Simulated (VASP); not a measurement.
# SnCl2 (CdI2 type) (P-3m1) in VASP: single point with PBE

Aim: the single point of SnCl2 (CdI2 type) with PBE.

All numbers are computed with VASP 6.6.1; they aren't measurements. Logs are shortened: lines on timing, memory, paths and dates and some standing lists are left out, and cuts for length are marked.

### Step 1. The cell of the first run

It takes space group P-3m1 (No. 164, trigonal). The conventional cell has a = 4.300 Å, b = 4.300 Å, c = 6.668 Å, α = 90.00°, β = 90.00°, γ = 120.00°. Within 3.8 Å of Sn (site symmetry -3m) lie 6 Cl at 2.89 Å. Cl (site symmetry 3m) has 3 Sn at 2.89 Å and 3 Cl at 3.87 Å within 3.9 Å.

### Step 2. Single point, PBE

File POSCAR:

```
SnCl2
1.0
    4.3000667228      0.0000000000      0.0000000000
   -2.1500333614      3.7239670199      0.0000000000
    0.0000000000      0.0000000000      6.6676894426
Sn Cl
1 2
Direct
    0.0000000000      0.0000000000      0.0000000000
    0.3333333333      0.6666666667      0.2228163983
    0.6666666667      0.3333333333      0.7771836017
```

File INCAR.step1:

```
PREC = Accurate ; ENCUT = 520
EDIFF = 1E-7 ; ISMEAR = -1
SIGMA = 0.05 ; LREAL = F
LASPH = T ; NELM = 100
ALGO = Normal ; ISIF = 2
LWAVE = F ; LCHARG = T
GGA = PE ; NBANDS = 21
```

File KPOINTS.step1:

```
regular mesh
0
Gamma
  12 12 7
```

File INCAR.step2:

```
PREC = Accurate ; ENCUT = 520
EDIFF = 1E-7 ; ISMEAR = -5
SIGMA = 0.05 ; LREAL = F
LASPH = T ; NELM = 100
ALGO = Normal ; ISIF = 2
LWAVE = F ; LCHARG = F
GGA = PE ; LORBIT = 10
NBANDS = 21 ; NEDOS = 2001
ICHARG = 11
```

File KPOINTS.step2:

```
regular mesh
0
Gamma
  18 18 11
```

Potentials or basis: VASP PAW PBE potentials, release 64 (Sn_d, Cl).

On the command line:

```
> cat potpaw_PBE.64/Sn_d/POTCAR potpaw_PBE.64/Cl/POTCAR > POTCAR
> cp INCAR.step1 INCAR
> cp KPOINTS.step1 KPOINTS
> mpirun -np 1 vasp_std > vasp.out
> cp INCAR.step2 INCAR
> cp KPOINTS.step2 KPOINTS
> mpirun -np 1 vasp_std > vasp.out
```

OUTCAR:

```text
PREC = Accurate
   ENCUT = 520
   EDIFF = 1E-7
   ISMEAR = -5
   LREAL = F
   LASPH = T
   NELM = 100
   ISIF = 2
   GGA = PE
   LORBIT = 10
   ICHARG = 11

 ion  position               nearest neighbor table
   1  0.000  0.000  0.000-   2 2.89   3 2.89   2 2.89   3 2.89   3 2.89   2 2.89
   2  0.333  0.667  0.223-   1 2.89   1 2.89   1 2.89
   3  0.667  0.333  0.777-   1 2.89   1 2.89   1 2.89

  LATTYP: Found a hexagonal cell.
 ALAT       =     4.3000667228
 C/A-ratio  =     1.5506013912

  Lattice vectors:

 A1 = (   4.3000667228,   0.0000000000,   0.0000000000)
 A2 = (  -2.1500333614,   3.7239670199,   0.0000000000)
 A3 = (   0.0000000000,   0.0000000000,   6.6676894426)

Analysis of symmetry for initial positions (statically):
=====================================================================
 Subroutine PRICEL returns:
 Original cell was already a primitive cell.

 Routine SETGRP: Setting up the symmetry group for a
 hexagonal supercell.

 Subroutine GETGRP returns: Found 12 space group operations
 (whereof 12 operations were pure point group operations)
 out of a pool of 24 trial point group operations.

The static configuration has the point symmetry D_3d.

Analysis of symmetry for dynamics (positions and initial velocities):
=====================================================================
 Subroutine PRICEL returns:
 Original cell was already a primitive cell.

 Routine SETGRP: Setting up the symmetry group for a
 hexagonal supercell.

 Subroutine GETGRP returns: Found 12 space group operations
 (whereof 12 operations were pure point group operations)
 out of a pool of 24 trial point group operations.

The dynamic configuration has the point symmetry D_3d.

 Subroutine INISYM returns: Found 12 space group operations
 (whereof 12 operations are pure point group operations),
 and found     1 'primitive' translations

----------------------------------------------------------------------------------------

                                     Primitive cell

  volume of cell :     106.7718

  direct lattice vectors                    reciprocal lattice vectors
     4.300066723  0.000000000  0.000000000     0.232554531  0.134265421  0.000000000
[... 85 lines left out ...]
   LNONCOLLINEAR =      F non collinear calculations
   LSORBIT =      F    spin-orbit coupling
   LASPH  =      T    aspherical Exc in radial PAW
   ENCUT  =  520.0 eV  38.22 Ry    6.18 a.u.   8.00  8.00 12.40*2*pi/ulx,y,z
   NELM   =    100;   NELMIN=  2; NELMDL=  0     # of ELM steps
   EDIFF  = 0.1E-06   stopping-criterion for ELM
   LREAL  =      F    real-space projection
   EDIFFG = 0.1E-05   stopping-criterion for IOM
   NSW    =      0    number of steps for IOM
   IBRION =     -1    ionic relax: 0-MD 1-quasi-New 2-CG
   NFREE  =      0    steps in history (QN), initial steepest desc. (CG)
   ISIF   =      2    stress and relaxation
   ISYM   =      2    0-nonsym 1-usesym 2-fastsym
   POTIM  = 0.5000    time-step for ionic-motion
   TEBEG  =    0.0;   TEEND  =   0.0 temperature during run
   PSTRESS=    0.0 pullay stress
   NELECT =      28.0000    total number of electrons
   NUPDOWN=      -1.0000    fix difference up-down
   EMIN   =  10.00;   EMAX   =-10.00  energy-range for DOS
   EFERMI =   0.00;   METHOD = LEGACY
   ISMEAR =    -5;   SIGMA  =   0.05  broadening in eV -4-tet -1-fermi 0-gaus
   EFERMI_NEDOS =   21; number of points for ismear=-14 and -15
   IALGO  =     38    algorithm
   IMIX   =      4    mixing-type and parameters
     AMIX     =   0.40;   BMIX     =  1.00
     AMIX_MAG =   1.60;   BMIX_MAG =  1.00
  volume/ion in A,a.u.               =      35.59       240.18
  Fermi-wavevector in a.u.,A,eV,Ry     =   1.047873  1.980193 14.939716  1.098038
  Thomas-Fermi vector in A             =   2.182771
   LORBIT       =     10    0 simple, 1 ext, 2 COOP (PROOUT), +10 PAW based schemes
   GGA     = PE    functional components
   LHFCALC =     F    Hartree Fock is set to
   AEXX    =    0.0000 exact exchange contribution
   IVDW    =     0    specifies the selected vdW correction
   LEPSILON=     F    determine dielectric tensor
   LRPA    =     F    only Hartree local field effects (RPA)
 non-spin polarized calculation
 Fermi weights with tetrahedron method with Bloechl corrections
  energy-cutoff  :      520.00
  volume of cell :      106.77
 maximum number of plane-waves:      2904

 number of electron      27.9999996 magnetization

 Free energy of the ion-electron system (eV)
  ---------------------------------------------------
  ext. energy  EPLUGINS =         0.00000000
  ---------------------------------------------------
  free energy    TOTEN  =       -10.45118139 eV

  energy without entropy =      -10.45118139  energy(sigma->0) =      -10.45118139

 E-fermi :   0.4901     XC(G=0):  -7.3561

 val. band max:        0.4751953800   @ k =   0.3333   0.3333   0.4545
 cond. band min:       2.7515686315   @ k =   0.0000   0.0000   0.4545
 fundamental gap:      2.2763732515
 Fermi energy:         0.4900830031

 k-point     1 :       0.0000    0.0000    0.0000
  band No.  band energies     occupation
      1     -20.1605      2.00000
      2     -20.1472      2.00000
      3     -20.1471      2.00000
      4     -20.1337      2.00000
      5     -20.1337      2.00000
      6     -13.8070      2.00000
[... 565 lines left out ...]
     20       9.2436      0.00000
     21      11.3708      0.00000

 [... further k-points ...]
[... 5 lines left out ...]
  --------------------------------------------------------------------------------------
  -------------------------------------------------------------------------------------
  Total       -0.0423274     -0.0423274     -0.0293323      0.0000000     -0.0000000      0.0000000
  in kB       -0.6351488     -0.6351488     -0.4401499      0.0000000     -0.0000000      0.0000000
  external PRESSURE =      -0.5701491 kB  Pullay stress =       0.0000000 kB

 VOLUME and BASIS-vectors are now :
 -----------------------------------------------------------------------------
  energy-cutoff  :      520.00
  volume of cell :      106.77
      direct lattice vectors                 reciprocal lattice vectors
     4.300066723  0.000000000  0.000000000     0.232554531  0.134265421  0.000000000
    -2.150033361  3.723967020  0.000000000     0.000000000  0.268530842  0.000000000
     0.000000000  0.000000000  6.667689443     0.000000000  0.000000000  0.149976991

 POSITION                                       TOTAL-FORCE (eV/Angst)
 -----------------------------------------------------------------------------------
      0.00000      0.00000      0.00000         0.000000      0.000000      0.000000
     -0.00000      2.48264      1.48567        -0.000000      0.000000      0.000991
      2.15003      1.24132      5.18202         0.000000      0.000000     -0.000991
 -----------------------------------------------------------------------------------
    total drift:                               -0.000000     -0.000000      0.000000

  FREE ENERGIE OF THE ION-ELECTRON SYSTEM (eV)
  ---------------------------------------------------
  free  energy   TOTEN  =       -10.4511813919 eV

  energy  without entropy=      -10.4511813919  energy(sigma->0) =      -10.45118139

 total charge

# of ion       s       p       d       tot
------------------------------------------
    1        1.486   0.447   9.988  11.920
    2        1.605   3.490   0.000   5.095
    3        1.605   3.490   0.000   5.095
--------------------------------------------------
tot          4.696   7.427   9.988  22.111
```

OUTCAR.step1:

```text
PREC = Accurate
   ENCUT = 520
   EDIFF = 1E-7
   ISMEAR = -1
   LREAL = F
   LASPH = T
[... 800 lines left out ...]
      0.00000      0.00000      0.00000         0.000000      0.000000      0.000000
     -0.00000      2.48264      1.48567         0.000000      0.000000      0.001161
      2.15003      1.24132      5.18202        -0.000000      0.000000     -0.001161
 -----------------------------------------------------------------------------------
    total drift:                               -0.000000     -0.000000     -0.000000

  FREE ENERGIE OF THE ION-ELECTRON SYSTEM (eV)
  ---------------------------------------------------
  free  energy   TOTEN  =       -10.4511671219 eV

  energy  without entropy=      -10.4511671219  energy(sigma->0) =      -10.45116712
```

It took 4.5 min on 1 thread of AMD EPYC 9R45 (Zen 5), shared host; peak memory 0.72 GiB.

Results:

| Item | Value |
| --- | --- |
| Valence electrons inside the program's atomic spheres | Sn 11.92; Cl 5.09 |

Levels at points of the mesh, in eV from the valence-band top:
| k point | band 10 | band 11 | band 12 | band 13 | band 14 | band 15 | band 16 | band 17 | band 18 | band 19 |
| --- | --- | --- | --- | --- | --- | --- | --- | --- | --- | --- |
| (0.00, 0.00, 0.00) | -2.06 | -1.99 | -1.99 | -1.51 | -1.03 | 2.40 | 4.04 | 4.04 | 6.81 | 9.14 |
| (0.50, 0.00, 0.00) | -2.85 | -2.45 | -1.83 | -1.75 | -0.38 | 3.26 | 4.74 | 4.95 | 6.79 | 7.99 |

Caveat: spin-orbit coupling is left out, which moves the levels of the heavy elements; this functional lacks dispersion, which binds the layers, so the pressure and a relaxed spacing across them are unreliable.
